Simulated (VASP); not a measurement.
VASP runs on LiSn share one base input (PBE GGA, plane waves, VASP's PBE PAW potentials (set 64)) and change the settings named in each case.

**KPOINTS**
```
Automatic mesh
0
Gamma
7 7 1
0 0 0
```

File POSCAR:
```
LiSn
3.3693730
  1.0000000000   0.0000000000   0.0000000000
  0.0000000000   1.0000000000   0.0000000000
  0.0000000000   0.0000000000   6.0614838428
Li Sn
3 3
Cartesian
  0.0000000000   0.0000000000   2.2807181566
  0.0000000000   0.0000000000   3.2807296381
  0.0000000000   0.0000000000   4.2807350580
  0.5000000000   0.5000000000   1.7807487848
  0.5000000000   0.5000000000   2.7807238974
  0.5000000000   0.5000000000   3.7807353788
```

**INCAR**
```
ALGO = Normal
EDIFF = 1E-6
ENCUT = 400
GGA = PE
ISIF = 2
ISMEAR = 0
LASPH = .TRUE.
LCHARG = .FALSE.
LMAXMIX = 4
LREAL = .FALSE.
LWAVE = .FALSE.
NELM = 100
PREC = Accurate
SIGMA = 0.1
SYSTEM = LiSn
```

POTCAR, in this order: Li_sv Sn_d (PBE.64 set). Program: vasp_std.

```csv
change,E(σ→0) (eV/atom),−TS (eV)
base run,-3.0614,-0.0162
"GGA removed, POTCAR Li_sv Sn_d (LDA.64 set)",-3.4734,(withheld)
"GGA_COMPAT = .FALSE., LNONCOLLINEAR = .TRUE., LSORBIT = .TRUE., MAGMOM = 0.0 0.0 0.0 0.0 0.0 0.0 0.0 0.0 0.0 0.0 0.0 0.0 0.0 0.0 0.0 0.0 0.0 0.0, program vasp_ncl",-3.0888,-0.0170
KPOINTS 6×6×1 Γ-centred mesh,-3.0737,-0.0117
```

Question: Complete the blank.

Answer: 
- GGA removed, POTCAR Li_sv Sn_d (LDA.64 set), −TS (eV): -0.0156

The k-meshes are too coarse to converge this metal's −TS: it changes more between the 7×7×1 and 6×6×1 meshes than between the functionals, so its small shifts hold only for this mesh. Energies of different potentials or functionals have different zeros.  The cell holds a wide vacuum, so values per volume refer to the whole cell. Unless said otherwise, spin-orbit coupling is left out, though it shifts the bands of the heavy elements here.

Left out are runs that ran out of time, are held back, or changed the cell or the kind of run, fixed moments of cells without a moment, rows past the twelfth, gaps on odd meshes, pressures of charged cells and columns that move by less than the noise.

The cell is a sheet or thin cut with vacuum, built from a generated structure.
